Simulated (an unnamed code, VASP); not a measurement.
# One calculation of SbBr, two programs

INCAR

```
PREC = Accurate ; ENCUT = 600
EDIFF = 1E-6 ; ISMEAR = 0
SIGMA = 0.1 ; LREAL = F
LASPH = T ; NELM = 80
ALGO = Normal ; ISIF = 3
LWAVE = F ; LCHARG = F
GGA = PE ; IBRION = 2
NSW = 90 ; EDIFFG = -0.04
```

File KPOINTS:

```
Automatic mesh
0
Gamma
  4 4 4
```

The input POSCAR:

```
SbBr
1.0
    0.0000000000      3.3404115100      3.3404115100
    3.3404115100      0.0000000000      3.3404115100
    3.3404115100      3.3404115100      0.0000000000
Sb Br
1 1
Direct
    0.0000000000      0.0000000000      0.0000000000
    0.7500000000      0.7500000000      0.7500000000
```

Input for the unnamed code:

```yaml
crystal:
  lattice:
    - [0.0, 3.34041151, 3.34041151]
    - [3.34041151, 0.0, 3.34041151]
    - [3.34041151, 3.34041151, 0.0]
  atoms:
    - { symbol: Sb, position: [0.0, 0.0, 0.0] }
    - { symbol: Br, position: [0.75, 0.75, 0.75] }
basis:
  ecutwfc: 420
kpoints:
  mp_grid: { grid: [4, 4, 4] }
hamiltonian:
  xc: pbe
scf:
  occupations: { method: gaussian, width: 0.1 }
  lower_state_search: "off"
output:
  forces: true
  stress: true
  eigenvalues: true
relax:
  adjacent_minimum: "off"
  f_tol: 0.04
  max_steps: 70
  cell: { stress_tol: 0.4 }
```

Change from the starting cell: species swapped into the AlAs type (F-43m, No. 216).

Alike in both runs: task relaxation of cell and atoms; functional PBE; k mesh 4 × 4 × 4; occupations gaussian, width 0.1 eV; no spin polarisation.

|  | VASP | unnamed code |
| --- | --- | --- |
| version | VASP 6.6.1 | unnamed code |
| potentials or method | VASP PAW PBE potentials, release 64 (Sb, Br) | scalar-relativistic, plane waves, PAW |
| plane-wave cutoff (eV) | 600 | 420 |
| valence electrons in the cell | 12 | 22 |

|  | VASP | unnamed code | unnamed code less VASP |
| --- | --- | --- | --- |
| gap on the k mesh at the Fermi level, each at its own relaxed structure (eV) | none | none | - |
| relaxed volume (Å³/atom) | 44.02 | 43.88 | -0.143 |
| relaxed cell length with the largest relative difference (Å) | 4.993 | 4.988 | -0.0054 |
| energy change over the relaxation (meV/atom) | -93 | -95 | -2.8 |

A gap of «none» marks a metal or a gap that the smearing closes. The two sets of potentials don't hold the same shells in valence.

Caveats: the k mesh is coarse (spacing up to 0.41 Å⁻¹), so the values aren't converged; the volume moved by over 15 % (VASP). The runs have no spin-orbit coupling, so splittings on Sb are missing.

Run times:

- unnamed code: 12 s of wall time on 1 thread of an AMD EPYC 7571, started by `dft run input.yaml --threads 1 --pin off --max-ram 2560MiB --backend cpu --events-out ev --progress --plain --runs-dir out`.

Each time is that of a single run on a host shared with other jobs, which can slow it. The unnamed code's time covers its whole relaxation, of 4 steps. The unnamed code was a development build. These times show the scale of the cost.
